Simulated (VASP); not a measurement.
All values below come from PBEsol GGA, VASP's PBE PAW potentials (set 64) (plane waves; VASP).

The input files of a VASP run:

File POSCAR:
```
HgTe
1
    4.5641820431     0.0000000000     0.0000000000
    0.0000000000     4.6102848921     0.0000000000
    0.0000000000     0.0000000000     6.5280254282
Hg Te
2 2
Direct
  1.0000000000   1.0000000000   1.0000000000
  0.5000000000   0.5000000000   0.5000000000
  0.5000000000   0.0000000000   0.2500000000
  0.0000000000   0.5000000000   0.7500000000
```

**INCAR**
```
SYSTEM = HgTe
PREC = Accurate
ENCUT = 500
EDIFF = 1E-6
NELM = 100
ALGO = Normal
LREAL = .FALSE.
LASPH = .TRUE.
ISMEAR = 1
SIGMA = 0.1
GGA = PS
LMAXMIX = 6
LWAVE = .FALSE.
LCHARG = .FALSE.
IBRION = 2
ISIF = 3
NSW = 30
EDIFFG = -0.01
LATTICE_CONSTRAINTS = .FALSE. .FALSE. .TRUE.
```

### KPOINTS
```
Automatic mesh
0
Gamma
7 7 5
0 0 0
```

POTCAR, in this order: Hg Te (PBE.64 set). Program: vasp_std.

What VASP printed:

### OSZICAR
```
       N       E                     dE             d eps       ncg     rms          rms(c)
DAV:   1     0.231998918238E+03    0.23200E+03   -0.15614E+04  2120   0.137E+03
DAV:   2     0.347620181609E+01   -0.22852E+03   -0.22289E+03  2310   0.313E+02
DAV:   3    -0.903740903197E+01   -0.12514E+02   -0.12286E+02  2496   0.721E+01
DAV:   4    -0.921283598869E+01   -0.17543E+00   -0.17529E+00  2680   0.789E+00
DAV:   5    -0.921442063522E+01   -0.15846E-02   -0.15846E-02  2540   0.794E-01    0.108E+01
DAV:   6    -0.876616718384E+01    0.44825E+00   -0.12482E+00  2262   0.131E+01    0.835E+00
DAV:   7    -0.875517947014E+01    0.10988E-01   -0.40473E-01  2220   0.381E+00    0.291E+00
DAV:   8    -0.874865618758E+01    0.65233E-02   -0.50853E-02  2238   0.242E+00    0.908E-01
DAV:   9    -0.874860690166E+01    0.49286E-04   -0.44881E-03  2400   0.713E-01    0.290E-01
DAV:  10    -0.874850384316E+01    0.10306E-03   -0.54982E-04  2390   0.232E-01    0.523E-02
DAV:  11    -0.874851545802E+01   -0.11615E-04   -0.23518E-04  2294   0.132E-01    0.523E-02
DAV:  12    -0.874851064150E+01    0.48165E-05   -0.20188E-05  2304   0.443E-02    0.384E-02
DAV:  13    -0.874850872300E+01    0.19185E-05   -0.16652E-05  2328   0.287E-02    0.219E-02
DAV:  14    -0.874850912981E+01   -0.40680E-06   -0.19141E-06  1760   0.951E-03
   1 F= -.87485091E+01 E0= -.87484511E+01  d E =-.874851E+01
       N       E                     dE             d eps       ncg     rms          rms(c)
DAV:   1    -0.875091501661E+01   -0.24063E-02   -0.17713E-01  2124   0.296E+00    0.321E-01
DAV:   2    -0.874948351143E+01    0.14315E-02   -0.49494E-03  2466   0.772E-01    0.113E-01
DAV:   3    -0.874928269825E+01    0.20081E-03   -0.50925E-04  2208   0.177E-01    0.102E-01
DAV:   4    -0.874922750773E+01    0.55191E-04   -0.86510E-05  2352   0.719E-02    0.152E-02
DAV:   5    -0.874922054808E+01    0.69597E-05   -0.27529E-05  2382   0.548E-02    0.153E-02
DAV:   6    -0.874922055380E+01   -0.57153E-08   -0.18398E-06  1314   0.123E-02
   2 F= -.87492206E+01 E0= -.87491631E+01  d E =-.711424E-03
       N       E                     dE             d eps       ncg     rms          rms(c)
DAV:   1    -0.875274337325E+01   -0.35228E-02   -0.33661E-01  2124   0.407E+00    0.441E-01
DAV:   2    -0.875003925177E+01    0.27041E-02   -0.93402E-03  2472   0.106E+00    0.155E-01
DAV:   3    -0.874965810810E+01    0.38114E-03   -0.95810E-04  2190   0.243E-01    0.141E-01
DAV:   4    -0.874955442577E+01    0.10368E-03   -0.16585E-04  2352   0.987E-02    0.206E-02
DAV:   5    -0.874954213571E+01    0.12290E-04   -0.51334E-05  2370   0.748E-02    0.211E-02
DAV:   6    -0.874954224173E+01   -0.10602E-06   -0.36498E-06  2190   0.168E-02
   3 F= -.87495422E+01 E0= -.87494874E+01  d E =-.103311E-02
       N       E                     dE             d eps       ncg     rms          rms(c)
DAV:   1    -0.874954723490E+01   -0.50992E-05   -0.40653E-04  2142   0.145E-01    0.176E-02
DAV:   2    -0.874954390961E+01    0.33253E-05   -0.11861E-05  2424   0.378E-02    0.452E-03
DAV:   3    -0.874954349307E+01    0.41654E-06   -0.11081E-06  1116   0.885E-03
   4 F= -.87495435E+01 E0= -.87494885E+01  d E =-.103436E-02
       N       E                     dE             d eps       ncg     rms          rms(c)
DAV:   1    -0.875021677049E+01   -0.67286E-03   -0.78069E-02  2124   0.196E+00    0.211E-01
DAV:   2    -0.874957939813E+01    0.63737E-03   -0.21948E-03  2472   0.511E-01    0.737E-02
DAV:   3    -0.874949208043E+01    0.87318E-04   -0.22898E-04  2184   0.119E-01    0.669E-02
DAV:   4    -0.874947249962E+01    0.19581E-04   -0.38278E-05  2340   0.483E-02    0.101E-02
DAV:   5    -0.874947052004E+01    0.19796E-05   -0.12259E-05  2346   0.367E-02    0.100E-02
DAV:   6    -0.874947068022E+01   -0.16018E-06   -0.80641E-07  1146   0.808E-03
   5 F= -.87494707E+01 E0= -.87494143E+01  d E =-.961550E-03
       N       E                     dE             d eps       ncg     rms          rms(c)
DAV:   1    -0.875012106014E+01   -0.65054E-03   -0.60805E-02  2136   0.173E+00    0.188E-01
DAV:   2    -0.874963495250E+01    0.48611E-03   -0.16955E-03  2472   0.451E-01    0.645E-02
DAV:   3    -0.874956641782E+01    0.68535E-04   -0.17444E-04  2190   0.104E-01    0.588E-02
DAV:   4    -0.874954693925E+01    0.19479E-04   -0.29204E-05  2334   0.418E-02    0.879E-03
DAV:   5    -0.874954434500E+01    0.25943E-05   -0.92754E-06  2316   0.318E-02    0.879E-03
DAV:   6    -0.874954430744E+01    0.37558E-07   -0.61551E-07  1098   0.715E-03
   6 F= -.87495443E+01 E0= -.87494892E+01  d E =-.103518E-02
       N       E                     dE             d eps       ncg     rms          rms(c)
DAV:   1    -0.874970774231E+01   -0.16340E-03   -0.14262E-02  2130   0.825E-01    0.866E-02
DAV:   2    -0.874960544729E+01    0.10230E-03   -0.36529E-04  2466   0.207E-01    0.291E-02
DAV:   3    -0.874959156384E+01    0.13883E-04   -0.37189E-05  2214   0.480E-02    0.264E-02
DAV:   4    -0.874958901604E+01    0.25478E-05   -0.59773E-06  2224   0.191E-02    0.407E-03
DAV:   5    -0.874958885356E+01    0.16248E-06   -0.18464E-06  1122   0.146E-02
   7 F= -.87495889E+01 E0= -.87495338E+01  d E =-.445461E-04
```

File OUTCAR:
```
------------------------ aborting loop because EDIFF is reached ----------------------------------------
  FORCE on cell =-STRESS in cart. coord.  units (eV):
  Direction    XX          YY          ZZ          XY          YZ          ZX
  --------------------------------------------------------------------------------------
  Total        0.3433845     -0.0390104     -0.0207306      0.0000000      0.0000000      0.0000000
  in kB        3.9883006     -0.4530936     -0.2407790      0.0000000      0.0000000      0.0000000
  external PRESSURE =       1.0981427 kB  Pullay stress =       0.0000000 kB
  volume of cell :      137.94
      direct lattice vectors                 reciprocal lattice vectors
     4.564182043  0.000000000  0.000000000     0.219097308  0.000000000  0.000000000
     0.000000000  4.610284892  0.000000000     0.000000000  0.216906335  0.000000000
     0.000000000  0.000000000  6.555602775     0.000000000  0.000000000  0.152541274
 POSITION                                       TOTAL-FORCE (eV/Angst)
 -----------------------------------------------------------------------------------
      0.00000      4.61028      6.54911        -0.000000      0.000000     -0.005799
      2.28209      2.30514      3.27131         0.000000      0.000000     -0.005799
      2.28209      4.61028      1.64539        -0.000000      0.000000      0.005799
      0.00000      2.30514      4.92319         0.000000      0.000000      0.005799
 -----------------------------------------------------------------------------------
    total drift:                                0.000000     -0.000000      0.000150
  FREE ENERGIE OF THE ION-ELECTRON SYSTEM (eV)
  ---------------------------------------------------
  free  energy   TOTEN  =        -8.7495888536 eV

  energy  without entropy=       -8.7494237530  energy(sigma->0) =       -8.74953382

 reached required accuracy - stopping structural energy minimisation
```
(Selected blocks of OUTCAR.)

File CONTCAR:
```
HgTe
   1.00000000000000
     4.5641820430999998    0.0000000000000000    0.0000000000000000
     0.0000000000000000    4.6102848921000001    0.0000000000000000
     0.0000000000000000    0.0000000000000000    6.5556027748214545
  Hg              Te
     2     2
Direct
     0.0000000000000000    1.0000000000000000    0.9990096503947509
     0.5000000000000000    0.5000000000000000    0.4990096503947508
     0.5000000000000000    1.0000000000000000    0.2509903496052492
     0.0000000000000000    0.5000000000000000    0.7509903496052491
```

File OUTCAR:
```
 val. band max:        2.7208295985   @ k =   0.0000   0.0000   0.0000

 cond. band min:       2.7635229573   @ k =   0.0000   0.0000   0.0000


 Fermi energy:         2.7545469307

 k-point     1 :       0.0000    0.0000    0.0000
  band No.  band energies     occupation
      1      -9.1419      2.00000
      2      -8.4007      2.00000
      3      -4.4948      2.00000
      4      -4.4940      2.00000
      5      -4.4879      2.00000
      6      -4.3165      2.00000
      7      -4.1671      2.00000
      8      -4.1636      2.00000
      9      -3.9860      2.00000
     10      -3.9786      2.00000
     11      -3.9211      2.00000
     12      -3.5692      2.00000
     13      -2.6562      2.00000
     14       0.5121      2.00000
     15       0.5970      2.00000
     16       1.8733      2.00000
     17       2.7048      1.73705
     18       2.7208      1.53631
     19       2.7635      0.84875
     20       4.6201     -0.00000
     21       5.2047      0.00000
     22       6.9036      0.00000

 k-point     2 :       0.1429    0.0000    0.0000
  band No.  band energies     occupation
      1      -9.0756      2.00000
      2      -8.4017      2.00000
      3      -4.4794      2.00000
      4      -4.4752      2.00000
      5      -4.4624      2.00000
      6      -4.3074      2.00000
      7      -4.1824      2.00000
      8      -4.1454      2.00000
      9      -3.9853      2.00000
     10      -3.9829      2.00000
     11      -3.9350      2.00000
     12      -3.5104      2.00000
     13      -2.6777      2.00000
     14       0.2437      2.00000
     15       0.6419      2.00000
     16       0.9811      2.00000
     17       2.3858      2.00000
     18       2.6467      2.06290
     19       3.3789     -0.00000
     20       4.7834      0.00000
     21       5.8326      0.00000
     22       6.7023      0.00000

 k-point     3 :       0.2857    0.0000    0.0000
  band No.  band energies     occupation
      1      -8.9012      2.00000
...
```

Unless said otherwise, spin-orbit coupling is left out, though it shifts the bands of the heavy elements here.

The compound is HgTe in the zinc blende structure. This cell is a film held at an in-plane strain of -1 % and +0 %. Symmetry was kept, so distortions that lower it aren't found.
